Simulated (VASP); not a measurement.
# CdC2 (I4/mmm) in VASP: further runs

Runs on CdC2. Level: PBE. Tasks: single point.

Program: VASP 6.6.1. These are calculated values, not measurements. Logs are shortened: lines on timing, memory, paths and dates and some standing lists are left out, and cuts for length are marked.

### 1 Starting point

It takes space group I4/mmm (No. 139, tetragonal). Conventional cell: a = 3.567 Å, b = 3.567 Å, c = 5.904 Å, α = 90.00°, β = 90.00°, γ = 90.00°. Cd (site symmetry 4/mmm) is surrounded by 10 C at 2.37 to 2.59 Å. Around C (site symmetry 4mm) lie 1 C at 1.16 Å.

The cell comes from a database or a generator and needn't be the stable form of this composition.

### 2 Single point, PBE

INCAR

```
SYSTEM = CdC2
ALGO     = Normal         ! electronic algorithm
EDIFF    = 1E-6           ! SCF threshold, eV
ENCUT    = 520            ! plane-wave cutoff, eV
GGA      = PE             ! functional
ISIF     = 2              ! what is computed and relaxed
ISMEAR   = 0              ! smearing method
LASPH    = .True.         ! aspherical terms in the spheres
LCHARG   = .False.        ! write CHGCAR
LREAL    = .False.        ! projectors in reciprocal space
LWAVE    = .False.        ! write WAVECAR
NBANDS   = 17             ! bands
NELM     = 100            ! most SCF steps
PREC     = Accurate       ! precision mode
SIGMA    = 0.1            ! smearing width, eV
```

KPOINTS

```
k-points
0
Gamma
  8 8 8
  0 0 0
```

POSCAR

```
CdC2
1.0
   -1.7833289526      1.7833289526      2.9521903650
    1.7833289526     -1.7833289526      2.9521903650
    1.7833289526      1.7833289526     -2.9521903650
Cd C
1 2
Direct
    0.0000000000      0.0000000000      0.0000000000
    0.5978927200      0.5978927200      0.0000000000
    0.4021072800      0.4021072800      0.0000000000
```

Potentials or basis: VASP PAW PBE potentials, release 64 (Cd, C).

The run is started by

```sh
$ cat potpaw_PBE.64/Cd/POTCAR potpaw_PBE.64/C/POTCAR > POTCAR
$ mpirun -np 1 vasp_std > vasp.out
```

OUTCAR:

```text
SYSTEM = CdC2
   EDIFF = 1E-6
   ENCUT = 520
   GGA = PE
   ISIF = 2
   ISMEAR = 0
   LASPH = .True.
   LREAL = .False.
   NELM = 100
   PREC = Accurate

 ion  position               nearest neighbor table
   1  0.000  0.000  0.000-   2 2.37   3 2.37   2 2.59   3 2.59   2 2.59   2 2.59   2 2.59   3 2.59
                             3 2.59   3 2.59
   2  0.598  0.598  0.000-   3 1.16   1 2.37   1 2.59   1 2.59   1 2.59   1 2.59
   3  0.402  0.402  0.000-   2 1.16   1 2.37   1 2.59   1 2.59   1 2.59   1 2.59

  LATTYP: Found a body centered tetragonal cell.
 ALAT       =     3.5666579052
 C/A-ratio  =     1.6554379161

  Lattice vectors:

 A1 = (  -1.7833289526,   1.7833289526,   2.9521903650)
 A2 = (   1.7833289526,  -1.7833289526,   2.9521903650)
 A3 = (   1.7833289526,   1.7833289526,  -2.9521903650)

Analysis of symmetry for initial positions (statically):
=====================================================================
 Subroutine PRICEL returns:
 Original cell was already a primitive cell.

 Routine SETGRP: Setting up the symmetry group for a
 body centered tetragonal supercell.

 Subroutine GETGRP returns: Found 16 space group operations
 (whereof 16 operations were pure point group operations)
 out of a pool of 16 trial point group operations.

The static configuration has the point symmetry D_4h.

Analysis of symmetry for dynamics (positions and initial velocities):
=====================================================================
 Subroutine PRICEL returns:
 Original cell was already a primitive cell.

 Routine SETGRP: Setting up the symmetry group for a
 body centered tetragonal supercell.

 Subroutine GETGRP returns: Found 16 space group operations
 (whereof 16 operations were pure point group operations)
 out of a pool of 16 trial point group operations.

The dynamic configuration has the point symmetry D_4h.

 Subroutine INISYM returns: Found 16 space group operations
 (whereof 16 operations are pure point group operations),
 and found     1 'primitive' translations

----------------------------------------------------------------------------------------

                                     Primitive cell

  volume of cell :      37.5550

  direct lattice vectors                    reciprocal lattice vectors
    -1.783328953  1.783328953  2.952190365     0.000000000  0.280374521  0.169365772
     1.783328953 -1.783328953  2.952190365     0.280374521  0.000000000  0.169365772
     1.783328953  1.783328953 -2.952190365     0.280374521  0.280374521  0.000000000

  length of vectors
     3.882776359  3.882776359  3.882776359     0.327558600  0.327558600  0.396509449

  position of ions in fractional coordinates (direct lattice)
     0.000000000  0.000000000  0.000000000
     0.597892720  0.597892720  0.000000000
     0.402107280  0.402107280  0.000000000

  ion indices of the primitive-cell ions
   primitive index   ion index
                 1           1
                 2           2
                 3           3

----------------------------------------------------------------------------------------

 KPOINTS: k-points

Automatic generation of k-mesh.
 Grid dimensions read from file:
 generate k-points for:    8    8    8

 Generating k-lattice:

  Cartesian coordinates                     Fractional coordinates (reciprocal lattice)
     0.000000000  0.035046815  0.021170721     0.125000000  0.000000000  0.000000000
     0.035046815  0.000000000  0.021170721     0.000000000  0.125000000  0.000000000
     0.035046815  0.035046815  0.000000000     0.000000000  0.000000000  0.125000000

  Length of vectors
     0.040944825  0.040944825  0.049563681

  Shift w.r.t. Gamma in fractional coordinates (k-lattice)
     0.000000000  0.000000000  0.000000000

 Subroutine IBZKPT returns following result:
 ===========================================

 Found     59 irreducible k-points:

 Following reciprocal coordinates:
            Coordinates               Weight
  0.000000  0.000000  0.000000      1.000000
  0.125000 -0.000000  0.000000      8.000000
  0.250000 -0.000000  0.000000      8.000000
  0.375000  0.000000  0.000000      8.000000
  0.500000 -0.000000  0.000000      4.000000
  0.125000  0.125000  0.000000      8.000000
[... 16 lines left out ...]
  0.250000  0.125000  0.125000     16.000000
  0.375000  0.125000  0.125000      8.000000
 [... further k-points ...]
   k-points           NKPTS =     59   k-points in BZ     NKDIM =     59   number of bands    NBANDS=     17
   number of dos      NEDOS =    301   number of ions     NIONS =      3
   total plane-waves  NPLWV =  27000
   dimension x,y,z NGX =    30 NGY =   30 NGZ =   30
   dimension x,y,z NGXF=    60 NGYF=   60 NGZF=   60
   ions per type =               1   2
   NGX,Y,Z   is equivalent  to a cutoff of  12.84, 12.84, 12.84 a.u.
   NGXF,Y,Z  is equivalent  to a cutoff of  25.69, 25.69, 25.69 a.u.
 SYSTEM =  CdC2
   PREC   = accura    normal or accurate (medium, high low for compatibility)
   ISTART =      0    job   : 0-new  1-cont  2-samecut
   ICHARG =      2    charge: 1-file 2-atom 10-const
   ISPIN  =      1    spin polarized calculation?
   LNONCOLLINEAR =      F non collinear calculations
   LSORBIT =      F    spin-orbit coupling
   LASPH  =      T    aspherical Exc in radial PAW
   ENCUT  =  520.0 eV  38.22 Ry    6.18 a.u.   7.22  7.22  7.22*2*pi/ulx,y,z
   NELM   =    100;   NELMIN=  2; NELMDL= -5     # of ELM steps
   EDIFF  = 0.1E-05   stopping-criterion for ELM
   LREAL  =      F    real-space projection
   EDIFFG = 0.1E-04   stopping-criterion for IOM
   NSW    =      0    number of steps for IOM
   IBRION =     -1    ionic relax: 0-MD 1-quasi-New 2-CG
   NFREE  =      0    steps in history (QN), initial steepest desc. (CG)
   ISIF   =      2    stress and relaxation
   ISYM   =      2    0-nonsym 1-usesym 2-fastsym
   POTIM  = 0.5000    time-step for ionic-motion
   TEBEG  =    0.0;   TEEND  =   0.0 temperature during run
   PSTRESS=    0.0 pullay stress
   NELECT =      20.0000    total number of electrons
   NUPDOWN=      -1.0000    fix difference up-down
   EMIN   =  10.00;   EMAX   =-10.00  energy-range for DOS
   EFERMI =   0.00;   METHOD = LEGACY
   ISMEAR =     0;   SIGMA  =   0.10  broadening in eV -4-tet -1-fermi 0-gaus
   EFERMI_NEDOS =   21; number of points for ismear=-14 and -15
   IALGO  =     38    algorithm
   IMIX   =      4    mixing-type and parameters
     AMIX     =   0.40;   BMIX     =  1.00
     AMIX_MAG =   1.60;   BMIX_MAG =  1.00
  volume/ion in A,a.u.               =      12.52        84.48
  Fermi-wavevector in a.u.,A,eV,Ry     =   1.326974  2.507617 23.957954  1.760860
  Thomas-Fermi vector in A             =   2.456321
   LORBIT       =      0    0 simple, 1 ext, 2 COOP (PROOUT), +10 PAW based schemes
   GGA     = PE    functional components
   LHFCALC =     F    Hartree Fock is set to
   AEXX    =    0.0000 exact exchange contribution
   IVDW    =     0    specifies the selected vdW correction
   LEPSILON=     F    determine dielectric tensor
   LRPA    =     F    only Hartree local field effects (RPA)
 non-spin polarized calculation
 Gauss-broadening in eV      SIGMA  =   0.10
  energy-cutoff  :      520.00
  volume of cell :       37.55
 maximum number of plane-waves:      1038
 NGX is ok and might be reduce to    30
   NGX = 15   NGY = 15   NGZ = 15

 number of electron      20.0000000 magnetization

 Free energy of the ion-electron system (eV)
  ---------------------------------------------------
  ext. energy  EPLUGINS =         0.00000000
  ---------------------------------------------------
  free energy    TOTEN  =       -14.87946031 eV

  energy without entropy =      -14.87946031  energy(sigma->0) =      -14.87946031

 E-fermi :   3.4827     XC(G=0): -11.0603

 val. band max:        3.0601672182   @ k =   0.5000   0.5000   0.3750
 cond. band min:       4.0276999336   @ k =   0.5000   0.5000   0.5000
 fundamental gap:      0.9675327154
 Fermi energy:         3.4827038478

 k-point     1 :       0.0000    0.0000    0.0000
  band No.  band energies     occupation
      1     -12.5567      2.00000
      2      -5.3056      2.00000
      3      -5.0928      2.00000
      4      -4.8770      2.00000
      5      -4.8770      2.00000
      6      -4.8277      2.00000
[... 9 lines left out ...]
     16      14.3167      0.00000
     17      15.5760      0.00000

 k-point     2 :       0.1250   -0.0000    0.0000
  band No.  band energies     occupation
      1     -12.4642      2.00000
      2      -5.3214      2.00000
      3      -5.0834      2.00000
      4      -4.9338      2.00000
      5      -4.8978      2.00000
      6      -4.8405      2.00000
[... 9 lines left out ...]
     16      14.6978      0.00000
     17      14.7372      0.00000

 k-point     3 :       0.2500   -0.0000    0.0000
  band No.  band energies     occupation
      1     -12.2267      2.00000
      2      -5.4275      2.00000
      3      -5.1586      2.00000
      4      -5.1582      2.00000
      5      -4.8409      2.00000
      6      -4.7625      2.00000
[... 9 lines left out ...]
     16      14.1867      0.00000
     17      15.5856      0.00000

 k-point     4 :       0.3750    0.0000    0.0000
  band No.  band energies     occupation
      1     -11.9642      2.00000
      2      -5.6071      2.00000
      3      -5.3618      2.00000
      4      -5.3580      2.00000
      5      -4.7103      2.00000
      6      -4.6822      2.00000
[... 9 lines left out ...]
     16      15.1013      0.00000
     17      16.7636      0.00000
[... 343 lines left out ...]
      1     -12.0813      2.00000
      2      -5.3502      2.00000
      3      -5.3054      2.00000
      4      -5.0329      2.00000
      5      -4.8647      2.00000
      6      -4.6788      2.00000
[... 9 lines left out ...]
     16      15.1803      0.00000
     17      17.4827      0.00000

 k-point    23 :       0.2500    0.1250    0.1250
  band No.  band energies     occupation
      1     -11.9284      2.00000
      2      -5.4478      2.00000
      3      -5.2621      2.00000
      4      -5.0460      2.00000
      5      -4.7689      2.00000
      6      -4.6263      2.00000
[... 9 lines left out ...]
     16      16.0163      0.00000
     17      17.7465      0.00000

 k-point    24 :       0.3750    0.1250    0.1250
  band No.  band energies     occupation
      1     -11.8637      2.00000
      2      -5.4991      2.00000
      3      -5.1368      2.00000
      4      -5.1110      2.00000
      5      -4.6989      2.00000
      6      -4.6636      2.00000
[... 9 lines left out ...]
     16      16.2483      0.00000
     17      17.3813      0.00000

 [... further k-points ...]
[... 5 lines left out ...]
  --------------------------------------------------------------------------------------
  -------------------------------------------------------------------------------------
  Total        3.8422797      3.8422797     12.4754716      0.0000000     -0.0000000      0.0000000
  in kB      163.9201293    163.9201293    532.2311423      0.0000000     -0.0000000      0.0000000
  external PRESSURE =     286.6904670 kB  Pullay stress =       0.0000000 kB

 VOLUME and BASIS-vectors are now :
 -----------------------------------------------------------------------------
  energy-cutoff  :      520.00
  volume of cell :       37.55
      direct lattice vectors                 reciprocal lattice vectors
    -1.783328953  1.783328953  2.952190365     0.000000000  0.280374521  0.169365772
     1.783328953 -1.783328953  2.952190365     0.280374521  0.000000000  0.169365772
     1.783328953  1.783328953 -2.952190365     0.280374521  0.280374521  0.000000000

 POSITION                                       TOTAL-FORCE (eV/Angst)
 -----------------------------------------------------------------------------------
      0.00000      0.00000      0.00000        -0.000000     -0.000000      0.000000
      0.00000      0.00000      3.53019         0.000000      0.000000     11.451143
      0.00000      0.00000      2.37419        -0.000000     -0.000000    -11.451143
 -----------------------------------------------------------------------------------
    total drift:                               -0.000000     -0.000000      0.000000

  FREE ENERGIE OF THE ION-ELECTRON SYSTEM (eV)
  ---------------------------------------------------
  free  energy   TOTEN  =       -14.8794603051 eV

  energy  without entropy=      -14.8794603051  energy(sigma->0) =      -14.87946031
```

Wall time 31 s (1 thread of Intel Xeon Platinum 8488C (Sapphire Rapids), shared host); peak memory 0.18 GiB.

Results:

- Free energy: -14.8795 eV
- Pressure: 28.7 GPa
- Largest force: 11.451 eV/Å
- Band gap on the k mesh: 0.97 eV, indirect (least direct gap 1.35 eV)

Forces on the atoms (eV/Å):
```
Cd    0.000   0.000   0.000
C     0.000   0.000  11.451
C     0.000   0.000 -11.451
```

Caveat: the pressure on the cell as given is tens of GPa; the standard files for N, O and F lose accuracy on very short bonds; forces of over 1 eV/Å show positions far from the minimum, so gaps and moduli don't describe the material at rest. A k mesh can miss the band edges.

### 3 Single point, PBE

This run uses another cell than the first one, of 17.76 Å³/atom, 1.419 times its volume.

INCAR

```
PREC = Accurate ; ENCUT = 520
EDIFF = 1E-7 ; ISMEAR = 0
SIGMA = 0.02 ; LREAL = False
LASPH = True ; NELM = 100
ALGO = Normal ; ISIF = 2
LWAVE = False ; LCHARG = True
GGA = PE ; LELF = True
LVHAR = True ; NBANDS = 17
```

KPOINTS

```
Automatic mesh
0
Gamma
  8 8 8
```

POSCAR

```
CdC2
1.0
   -2.2137907383      2.2137907383      2.7181692258
    2.2137907383     -2.2137907383      2.7181692258
    2.2137907383      2.2137907383     -2.7181692258
Cd C
1 2
Direct
    0.0000000000      0.0000000000      0.0000000000
    0.6142252300      0.6142252300      0.0000000000
    0.3857747700      0.3857747700      0.0000000000
```

Potentials or basis: VASP PAW PBE potentials, release 64 (Cd, C).

The run is started by

```sh
$ cat potpaw_PBE.64/Cd/POTCAR potpaw_PBE.64/C/POTCAR > POTCAR
$ mpirun -np 1 vasp_std > vasp.out
```

Wall time 31 s (1 thread of AMD EPYC 9R45 (Zen 5), shared host); peak memory 0.17 GiB.

Results (log left out):

```yaml
Free_energy: -16.1210 eV
Pressure: 0.6 GPa
Band_gap_on_the_k_mesh: 3.71 eV, indirect (least direct gap 4.19 eV)
```

Stress tensor (GPa, compression positive):
```
0.06 0.00 0.00
0.00 0.06 0.00
0.00 0.00 1.67
```

Levels at points of the mesh, in eV from the valence-band top:
| k point | band 7 | band 8 | band 9 | band 10 | band 11 | band 12 | band 13 | band 14 |
| --- | --- | --- | --- | --- | --- | --- | --- | --- |
| (0.00, 0.00, 0.00) | -3.42 | -3.32 | -0.58 | -0.58 | 5.58 | 5.58 | 6.90 | 9.08 |
| (0.50, 0.00, 0.00) | -4.02 | -1.89 | -0.64 | -0.48 | 3.71 | 4.59 | 5.88 | 8.31 |
| (0.50, 0.50, 0.00) | -4.13 | -2.76 | -2.16 | -0.74 | 4.57 | 6.84 | 7.29 | 7.73 |
| (0.50, 0.50, 0.50) | -5.00 | -1.89 | -1.89 | -1.41 | 4.85 | 7.47 | 7.51 | 7.51 |

Caveat: the standard files for N, O and F lose accuracy on very short bonds. A k mesh can miss the band edges.
